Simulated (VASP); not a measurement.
A convergence study with VASP on HfO₂ (fluorite): a few settings are varied, all else stays as given below, so the limit is that of these other settings. The cell's lengths are 1 % over those of the tabulated start and one atom is moved, so it is off equilibrium.

```xyz
3
Lattice="0.0000 2.5654 2.5654 2.5654 0.0000 2.5654 2.5654 2.5654 0.0000" Properties=species:S:1:pos:R:3 pbc="T T T"
Hf     0.0000     0.0000     0.0000
O      1.2827     1.2827     1.2827
O      3.9087     3.8481     3.8481
```

The numbers are results of PBEsol GGA, VASP's PBE PAW potentials (set 64) (plane waves; VASP 6.6.1), not measurements. The last row used: ADDGRID = .TRUE., 600 eV cut-off, 8×8×8 Γ-centred mesh, Gaussian smearing of 0.050 eV, potentials Hf_pv O.

Unless said otherwise, spin-orbit coupling is left out, though it shifts the bands of the heavy elements here. Gaps are read on the run's mesh, which can miss a band edge.

```csv
setting,E (eV/atom),pressure (GPa),largest force (eV/Å),gap on the mesh (eV),plane waves
"ADDGRID = unset, ENCUT = 300, PREC = Low",-10.6091,-60.01,0.579,3.668,415
"ADDGRID = unset, ENCUT = 300, PREC = Normal",-10.6088,-60.03,0.583,3.668,415
"ADDGRID = .TRUE., ENCUT = 300, PREC = Normal",-10.6088,-60.03,0.584,3.668,415
"ADDGRID = .TRUE., ENCUT = 300, PREC = Accurate",-10.6070,-59.92,0.583,3.667,415
"ADDGRID = unset, ENCUT = 400, PREC = Low",-10.5164,-21.15,0.544,3.583,636
"ADDGRID = unset, ENCUT = 400, PREC = Normal",-10.5162,-21.17,0.548,3.583,636
"ADDGRID = .TRUE., ENCUT = 400, PREC = Normal",-10.5161,-21.16,0.549,3.583,636
"ADDGRID = .TRUE., ENCUT = 400, PREC = Accurate",-10.5146,-21.27,0.549,3.583,636
"ADDGRID = unset, ENCUT = 500, PREC = Low",?,?,0.549,3.572,877
"ADDGRID = unset, ENCUT = 500, PREC = Normal",-10.5048,-15.28,0.554,3.572,877
"ADDGRID = .TRUE., ENCUT = 500, PREC = Normal",-10.5048,-15.28,0.554,3.572,877
"ADDGRID = .TRUE., ENCUT = 500, PREC = Accurate",-10.5047,-15.30,0.554,3.572,877
"ADDGRID = unset, ENCUT = 600, PREC = Low",-10.5065,-15.38,0.549,3.573,1158
"ADDGRID = unset, ENCUT = 600, PREC = Normal",-10.5062,-15.40,0.554,3.573,1158
"ADDGRID = .TRUE., ENCUT = 600, PREC = Normal",-10.5062,-15.40,0.554,3.573,1158
"ADDGRID = .TRUE., ENCUT = 600, PREC = Accurate",-10.5062,-15.40,0.554,3.573,1158
```

Question: Some entries are withheld; supply them.

Answer: 
- ADDGRID = unset, ENCUT = 500, PREC = Low, E (eV/atom): -10.5051
- ADDGRID = unset, ENCUT = 500, PREC = Low, pressure (GPa): -15.26

Left out are rungs that failed or repeat a setting and relaxations that didn't move; long series are thinned to 24 rows.

The compound is HfO2 in the fluorite structure, the high-temperature cubic form, which is unstable at 0 K; the monoclinic form is the stable one. The cell was not relaxed at this level, it is distorted from the ideal structure.
